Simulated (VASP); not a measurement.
All values below come from vdW-DF-cx, VASP's PBE PAW potentials (set 64) (plane waves; VASP).

VASP input:

**KPOINTS**
```
K-points
0
Gamma
6 6 6
```

**INCAR**
```
SYSTEM = Mg2Ge
PREC = Accurate
ENCUT = 520
EDIFF = 1E-7
NELM = 100
ALGO = Normal
LREAL = .FALSE.
LASPH = .TRUE.
ISMEAR = 0
SIGMA = 0.05
GGA = CX
LUSE_VDW = .TRUE.
AGGAC = 0.0
LMAXMIX = 4
LWAVE = .FALSE.
LCHARG = .FALSE.
ISIF = 2
```

**POSCAR**
```
Mg2Ge
1
    0.0000000000     3.2504776368     3.2504776368
    3.2504776368     0.0000000000     3.2504776368
    3.2504776368     3.2504776368     0.0000000000
Mg Ge
2 1
Direct
  0.2500000000   0.2500000000   0.2500000000
  0.7500000000   0.7500000000   0.7500000000
  0.0000000000   0.0000000000   0.0000000000
```

POTCAR, in this order: Mg Ge_d (PBE.64 set). Program: vasp_std.

**Question.** What does the run give for the energy per atom (σ→0), pressure, band gap (on the k-mesh)?

**Answer.** 
```json
{
  "energy per atom (σ→0)": "-0.835 eV/atom",
  "band gap (on the k-mesh)": "0.19 eV",
  "pressure": "-2.78 GPa"
}
```

### OSZICAR
```
...
DAV:   6    -0.257461655961E+01    0.45531E+00   -0.70946E-01   516   0.466E+00    0.168E+00
DAV:   7    -0.250243625818E+01    0.72180E-01   -0.31820E-01   526   0.394E+00    0.570E-01
DAV:   8    -0.250650306942E+01   -0.40668E-02   -0.21715E-02   491   0.254E+00    0.130E-01
DAV:   9    -0.250632234826E+01    0.18072E-03   -0.18264E-03   516   0.855E-01    0.252E-02
DAV:  10    -0.250635028260E+01   -0.27934E-04   -0.59732E-05   461   0.646E-02    0.116E-02
DAV:  11    -0.250635870295E+01   -0.84204E-05   -0.11734E-05   461   0.276E-02    0.207E-03
DAV:  12    -0.250635878355E+01   -0.80602E-07   -0.34926E-07   531   0.469E-03
   1 F= -.25063588E+01 E0= -.25063479E+01  d E =-.216695E-04
```

The compound is Mg2Ge in the antifluorite structure. This cell is one point of a volume scan, at 1.06 of the reference volume.
